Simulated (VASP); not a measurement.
A run of VASP 6.6.1 is set up as follows.

Contents of INCAR:

```
SYSTEM = B16H4CN16
PREC = Accurate
ENCUT = 520
EDIFF = 1E-7
ISMEAR = -1
SIGMA = 0.05
LREAL = Auto
LASPH = .True.
NELM = 100
ALGO = Fast
ISIF = 2
LWAVE = .False.
LCHARG = .False.
GGA = PE
IVDW = 12
NBANDS = 92
```

File KPOINTS:

```
regular mesh
0
Gamma
  1 1 1
  0 0 0
```

The input POSCAR:

```
B16H4CN16
1.0
   10.0400000000      0.0000000000      0.0000000000
   -5.0200000000      8.6948950000      0.0000000000
    0.0000000000      0.0000000000     12.0000000000
B N C H
16 16 1 4
Direct
    0.0000000000      0.0000000000      0.0833333000
    0.0000000000      0.2500000000      0.0833333000
    0.0000000000      0.5000000000      0.0833333000
    0.0000000000      0.7500000000      0.0833333000
    0.2500000000      0.0000000000      0.0833333000
    0.2500000000      0.2500000000      0.0833333000
    0.2500000000      0.5000000000      0.0833333000
    0.2500000000      0.7500000000      0.0833333000
    0.5000000000      0.0000000000      0.0833333000
    0.5000000000      0.2500000000      0.0833333000
    0.5000000000      0.5000000000      0.0833333000
    0.5000000000      0.7500000000      0.0833333000
    0.7500000000      0.0000000000      0.0833333000
    0.7500000000      0.2500000000      0.0833333000
    0.7500000000      0.5000000000      0.0833333000
    0.7500000000      0.7500000000      0.0833333000
    0.1666667000      0.0833333000      0.0833333000
    0.1666667000      0.3333333000      0.0833333000
    0.1666667000      0.5833333000      0.0833333000
    0.1666667000      0.8333333000      0.0833333000
    0.4166667000      0.0833333000      0.0833333000
    0.4166667000      0.3333333000      0.0833333000
    0.4166667000      0.5833333000      0.0833333000
    0.4166667000      0.8333333000      0.0833333000
    0.6666667000      0.0833333000      0.0833333000
    0.6666667000      0.3333333000      0.0833333000
    0.6666667000      0.5833333000      0.0833333000
    0.6666667000      0.8333333000      0.0833333000
    0.9166667000      0.0833333000      0.0833333000
    0.9166667000      0.3333333000      0.0833333000
    0.9166667000      0.5833333000      0.0833333000
    0.9166667000      0.8333333000      0.0833333000
    0.9569822000      0.0471075000      0.2650000000
    1.0393723000      0.0145902000      0.2350000000
    0.9889338000      0.1619511000      0.2350000000
    0.8418404000     -0.0349029000      0.2350000000
    0.9569822000      0.0471075000      0.3558333000
```

Potentials or basis: VASP PAW PBE potentials, release 64 (B, N, C, H).

The run is started by

```sh
$ cat potpaw_PBE.64/B/POTCAR potpaw_PBE.64/N/POTCAR potpaw_PBE.64/C/POTCAR potpaw_PBE.64/H/POTCAR > POTCAR
$ mpirun -np 1 vasp_gam > vasp.out
```

(1) Estimate the dispersion energy per atom.

(2) Estimate the band gap on the k mesh.

(3) Estimate the largest force.

## Answers

(1) -0.076 eV.

(2) 4.94 eV, direct.

(3) 3.244 eV/Å.

The PBE+D3(BJ) single point behind this (37 atoms in its input) took 5 min (wall time) on one MPI rank of Intel Xeon Platinum 8375C (Ice Lake). The host was shared with other jobs.
